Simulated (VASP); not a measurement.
A VASP 6.6.1 single-point calculation on SrZrO$_{3}$

INCAR

```
ENCUT = 520
PREC = Accurate
LWAVE = .FALSE.
GGA = CA
NELM = 120
LASPH = .TRUE.
ISMEAR = 0
ISIF = 2
EDIFF = 1E-7
SIGMA = 0.01
LREAL = Auto
IBRION = -1
LCHARG = .FALSE.
NBANDS = 28
NSW = 0
```

KPOINTS

```
KPOINTS created by Atomic Simulation Environment
0
Gamma
6 6 6
0 0 0
```

POSCAR

```
Sr Zr O
 1.0000000000000000
     4.1476675935041571    0.0000000000000000    0.0000000000000000
     0.0000000000000000    4.1476675935041571    0.0000000000000000
     0.0000000000000000    0.0000000000000000    4.1476675935041571
 Sr  Zr  O
   1   1   3
Cartesian
 -0.0000000000000000  0.0000000000000000  0.0000000000000000
  2.0738337967520790  2.0738337967520790  2.0738337967520790
  2.0738337967520790  2.0738337967520790  0.0000000000000000
  2.0738337967520790  0.0000000000000000  2.0738337967520790
  0.0000000000000000  2.0738337967520790  2.0738337967520790
```

The recommended LDA PAW datasets give the neutral cell 40 valence electrons.

Command

```
mpirun -np 1 vasp_std
```

Problem. Predict the outcome of this run.

Solution. It converged. Results: gap between bands v and c on the k mesh 3.22 eV; least direct gap on the k mesh 3.51 eV; pressure -5.5 GPa. Band v is the last that the valence electrons fill when counted band by band, and c is the next.

OSZICAR

```
N       E                     dE             d eps       ncg     rms          rms(c)
DAV:   1     0.297541406315E+03    0.29754E+03   -0.22504E+04  1120   0.143E+03
DAV:   2    -0.327203783851E+02   -0.33026E+03   -0.32026E+03  1356   0.360E+02
DAV:   3    -0.520073727107E+02   -0.19287E+02   -0.19222E+02  1804   0.792E+01
DAV:   4    -0.524314274206E+02   -0.42405E+00   -0.42341E+00  1572   0.100E+01
DAV:   5    -0.524396079383E+02   -0.81805E-02   -0.81793E-02  1604   0.115E+00    0.316E+01
DAV:   6    -0.454273234399E+02    0.70123E+01   -0.36378E+01  1388   0.355E+01    0.165E+01
DAV:   7    -0.452402575719E+02    0.18707E+00   -0.26006E+00  1488   0.900E+00    0.107E+01
DAV:   8    -0.451674605797E+02    0.72797E-01   -0.35100E-01  1300   0.437E+00    0.120E+00
DAV:   9    -0.451609742623E+02    0.64863E-02   -0.71129E-02  1612   0.152E+00    0.643E-01
DAV:  10    -0.451606491737E+02    0.32509E-03   -0.10919E-02  1628   0.734E-01    0.255E-01
DAV:  11    -0.451605707266E+02    0.78447E-04   -0.10452E-03  1376   0.237E-01    0.585E-02
DAV:  12    -0.451605648892E+02    0.58375E-05   -0.13858E-04  1468   0.853E-02    0.282E-02
DAV:  13    -0.451605632088E+02    0.16804E-05   -0.13184E-05  1528   0.255E-02    0.839E-03
DAV:  14    -0.451605631796E+02    0.29226E-07   -0.13844E-06  1576   0.890E-03    0.315E-03
DAV:  15    -0.451605631834E+02   -0.38490E-08   -0.12715E-07  1180   0.252E-03
   1 F= -.45160563E+02 E0= -.45160563E+02  d E =-.979975E-37
```

On sound settings LDA gives a gap of 3.22 eV on its mesh and a pressure of -5.5 GPa for the intended cell.

Time and hardware: the VASP run behind this (5 atoms in its input) took 61 s on one MPI rank of Intel Xeon Platinum 8488C. The host was shared, so the time is rough.
